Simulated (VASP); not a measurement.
Crystal: HoO.

```
Ho O
1.0
     3.06403    0.00000    0.00000
    -1.53202    2.65353    0.00000
     0.00000    0.00000    2.99034
Ho O
1 1
Direct
  0.00000 0.00000 0.00000
  0.66667 0.33333 0.50000
```

The cell comes from a database or a generator and needn't be the stable form of this composition.

Base run:

- Program: VASP 6.6.1
- Functional: r2SCAN
- Potentials or basis: VASP PAW PBE potentials, release 64 (Ho, O)
- Cutoff: 520 eV
- k mesh: 7 × 7 × 6
- Occupations: gaussian, width 0.05 eV
- Spin: collinear spin, ferromagnetic start
- Starting moments: [4.0, 0.0] μB
- Fixed moment: 3 μB
- Hubbard terms: Ho f U = 4 eV

Its results: pressure 35.3 GPa; net moment 3.00 μB per cell; site moments Ho +3.42; O -0.06 μB.

Question: The run is repeated on the same cell with these changes: fixed moment from 3 μB to none; further incar settings from ALGO = Normal; EDIFF = 1e-07; NBANDS = 24 to ALGO = Normal; EDIFF = 1e-06; NBANDS = 24. What comes out?

Answer: Pressure 33.2 GPa; net moment 4.82 μB per cell; site moments Ho +4.36; O +0.00 μB.

Caveats: the magnetic or orbital state may not be the lowest; the pressure on the cell as given is tens of GPa; the PAW data sets were made with another functional, which shifts forces and pressure a little; the total moment is fixed, so each spin has its own Fermi level (some runs).

Cost: of two timed runs behind this (r2SCAN+U single point; inputs of 2 atoms), the shorter took 93 s of wall time and the longer 1.7 min, on one MPI rank of Intel Xeon 6975P-C (Granite Rapids). Launch command: `mpirun -np 1 vasp_std > vasp.out`. The hosts were shared with other jobs, which can slow a run.
